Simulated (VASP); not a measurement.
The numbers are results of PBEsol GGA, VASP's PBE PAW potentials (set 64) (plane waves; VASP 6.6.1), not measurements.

The input files of a VASP run:

POSCAR:
```
ZrS2
1
    1.6834556891    -2.9158308651     0.0000000000
    1.6834556891     2.9158308651     0.0000000000
    0.0000000000    -0.0000000000     5.1566431647
Zr S
1 2
Direct
  0.0000000000   0.0000000000   1.0000000000
  0.3333330000   0.6666670000   0.2946078140
  0.6666670000   0.3333330000   0.7053921860
```

INCAR:
```
EDIFF  =  1E-6
SIGMA  =  0.1
EDIFFG  =  -0.02
ISMEAR  =  1   # Methfessel-Paxton
LCHARG  =  .False.
GGA  =  PS
NSW  =  40   # most ionic steps
LMAXMIX  =  4   # l cut-off of mixed one-centre charges
LASPH  =  .True.   # aspherical one-centre terms
NELM  =  100
ENCUT  =  500
PSTRESS  =  200   # kbar
LWAVE  =  .False.
ISIF  =  3   # ions, shape and volume
ALGO  =  Normal   # blocked Davidson
LREAL  =  .False.
IBRION  =  2   # conjugate gradients
PREC  =  Accurate
SYSTEM  =  ZrS2
```

KPOINTS:
```
Automatic mesh
0
Gamma
10 10 6
0 0 0
```

POTCAR, in this order: Zr_sv S (PBE.64 set). Program: vasp_std.

Output

OSZICAR:
```
       N       E                     dE             d eps       ncg     rms          rms(c)
DAV:   1     0.167464508976E+03    0.16746E+03   -0.12533E+04  2304   0.139E+03
DAV:   2    -0.146596373663E+02   -0.18212E+03   -0.17961E+03  3024   0.326E+02
DAV:   3    -0.229896753748E+02   -0.83300E+01   -0.82325E+01  3928   0.645E+01
DAV:   4    -0.231578651788E+02   -0.16819E+00   -0.16817E+00  3112   0.839E+00
DAV:   5    -0.231616941281E+02   -0.38289E-02   -0.38289E-02  3728   0.100E+00    0.236E+01
DAV:   6    -0.219284425612E+02    0.12333E+01   -0.50861E+00  2848   0.135E+01    0.115E+01
DAV:   7    -0.218360184105E+02    0.92424E-01   -0.88450E-01  2968   0.528E+00    0.390E+00
DAV:   8    -0.218396553462E+02   -0.36369E-02   -0.13771E-01  3096   0.224E+00    0.139E+00
DAV:   9    -0.218369069686E+02    0.27484E-02   -0.15529E-02  3128   0.958E-01    0.472E-01
DAV:  10    -0.218368477766E+02    0.59192E-04   -0.20455E-03  3216   0.357E-01    0.967E-02
DAV:  11    -0.218368496563E+02   -0.18796E-05   -0.13234E-04  2888   0.819E-02    0.261E-02
DAV:  12    -0.218368531335E+02   -0.34772E-05   -0.30177E-05  3568   0.475E-02    0.148E-02
DAV:  13    -0.218368519678E+02    0.11657E-05   -0.28654E-06  2400   0.162E-02    0.809E-03
DAV:  14    -0.218368518610E+02    0.10680E-06   -0.34351E-07  1600   0.596E-03
   1 F= -.15517384E+02 E0= -.15517510E+02  d E =-.155174E+02
       N       E                     dE             d eps       ncg     rms          rms(c)
DAV:   1    -0.218471937926E+02   -0.10342E-01   -0.12223E-02  2568   0.107E+00    0.234E-01
DAV:   2    -0.218469385001E+02    0.25529E-03   -0.96193E-04  2608   0.300E-01    0.785E-02
DAV:   3    -0.218468726934E+02    0.65807E-04   -0.27212E-04  3408   0.116E-01    0.229E-02
DAV:   4    -0.218468751409E+02   -0.24475E-05   -0.18091E-05  3608   0.280E-02    0.166E-02
DAV:   5    -0.218468768795E+02   -0.17385E-05   -0.61840E-06  3224   0.136E-02    0.731E-03
DAV:   6    -0.218468765025E+02    0.37692E-06   -0.28812E-06  2704   0.106E-02
   2 F= -.15517354E+02 E0= -.15517481E+02  d E =0.296578E-04
       N       E                     dE             d eps       ncg     rms          rms(c)
DAV:   1    -0.218406820589E+02    0.61948E-02   -0.49154E-03  2568   0.680E-01    0.149E-01
DAV:   2    -0.218405755482E+02    0.10651E-03   -0.38683E-04  2576   0.190E-01    0.501E-02
DAV:   3    -0.218405478895E+02    0.27659E-04   -0.11077E-04  3440   0.741E-02    0.144E-02
DAV:   4    -0.218405502459E+02   -0.23564E-05   -0.69446E-06  3384   0.178E-02    0.104E-02
DAV:   5    -0.218405528721E+02   -0.26261E-05   -0.26673E-06  2248   0.893E-03    0.448E-03
DAV:   6    -0.218405540738E+02   -0.12017E-05   -0.98669E-07  1488   0.687E-03    0.792E-04
DAV:   7    -0.218405541025E+02   -0.28650E-07   -0.33469E-07  1224   0.403E-03
   3 F= -.15517397E+02 E0= -.15517524E+02  d E =-.132197E-04
```

### OUTCAR
```
------------------------ aborting loop because EDIFF is reached ----------------------------------------
  FORCE on cell =-STRESS in cart. coord.  units (eV):
  Direction    XX          YY          ZZ          XY          YZ          ZX
  --------------------------------------------------------------------------------------
  Total        6.3073576      6.3073580      6.3318192      0.0000000      0.0000000      0.0000000
  in kB      199.5002729    199.5002845    200.2739886      0.0000000      0.0000000      0.0000000
  external PRESSURE =      -0.2418180 kB  Pullay stress =     200.0000000 kB
  volume of cell :       50.65
      direct lattice vectors                 reciprocal lattice vectors
     1.683638795 -2.916148020  0.000000000     0.296975813 -0.171459061  0.000000000
     1.683638795  2.916148020 -0.000000000     0.296975813  0.171459061 -0.000000000
     0.000000000  0.000000000  5.158531144    -0.000000000  0.000000000  0.193853632
 POSITION                                       TOTAL-FORCE (eV/Angst)
 -----------------------------------------------------------------------------------
      0.00000      0.00000      5.15853        -0.000000     -0.000000      0.000000
      1.68364      0.97205      1.51985         0.000000      0.000000     -0.003194
      1.68364     -0.97205      3.63868        -0.000000     -0.000000      0.003194
 -----------------------------------------------------------------------------------
    total drift:                               -0.000000      0.000000      0.000000
  FREE ENERGIE OF THE ION-ELECTRON SYSTEM (eV)
  ---------------------------------------------------
  free  energy   TOTEN  =       -21.8405541025 eV

  energy  without entropy=      -21.8409330518  energy(sigma->0) =      -21.84068042
  enthalpy is  TOTEN    =       -15.5173972558 eV   P V=        6.3231568467

 reached required accuracy - stopping structural energy minimisation
```
(Selected blocks of OUTCAR.)

File CONTCAR:
```
ZrS2
   1.00000000000000
     1.6836387951616920   -2.9161480200422090    0.0000000000000000
     1.6836387951616920    2.9161480200422090   -0.0000000000000000
     0.0000000000000000    0.0000000000000000    5.1585311440863446
  Zr              S
     1     2
Direct
     0.0000000000000000    0.0000000000000000    1.0000000000000000
     0.3333330000000032    0.6666669999999968    0.2946293202957586
     0.6666669999999968    0.3333330000000032    0.7053706797042413
```

Without a dispersion term in the relaxation, distances and binding between the weakly bound layers, chains or molecules are unreliable, and so is what depends on them.

The compound is ZrS2 in the 1T layered structure. This run relaxes it under an external pressure of 20 GPa. Symmetry was kept, so distortions that lower it aren't found.
